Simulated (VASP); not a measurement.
Input:

```yaml
crystal:
  lattice:
    - [2.31366, -4.00738, 0.00000]
    - [2.31366, 4.00738, 0.00000]
    - [0.00000, 0.00000, 7.24453]
  atoms:
    - { symbol: Pb, position: [0.00000, 0.00000, 0.00000] }
    - { symbol: I, position: [0.33333, 0.66667, 0.25721] }
    - { symbol: I, position: [0.66667, 0.33333, 0.74279] }
```

Method: r2SCAN meta-GGA, VASP's PBE PAW potentials (set 64) (plane waves; VASP). Run with 400 eV cut-off, 6×6×4 Γ-centred mesh, tetrahedra with Blöchl corrections, potentials Pb_d I.

The cores are frozen, which limits the accuracy of field gradients.

Task: Give the principal components of the electric field gradient (V/Å²) and the asymmetry η at each nucleus.

Result: 
```json
[
 {"atom": "Pb1", "Vxx": "-10.4", "Vyy": "-10.4", "Vzz": "20.8", "η": "0.00"},
 {"atom": "I2", "Vxx": "1.7", "Vyy": "1.7", "Vzz": "-3.5", "η": "0.00"},
 {"atom": "I3", "Vxx": "1.7", "Vyy": "1.7", "Vzz": "-3.5", "η": "0.00"}
]
```

The compound is PbI2 in the 1T layered structure. It was relaxed first, which changed the volume by +7 %.
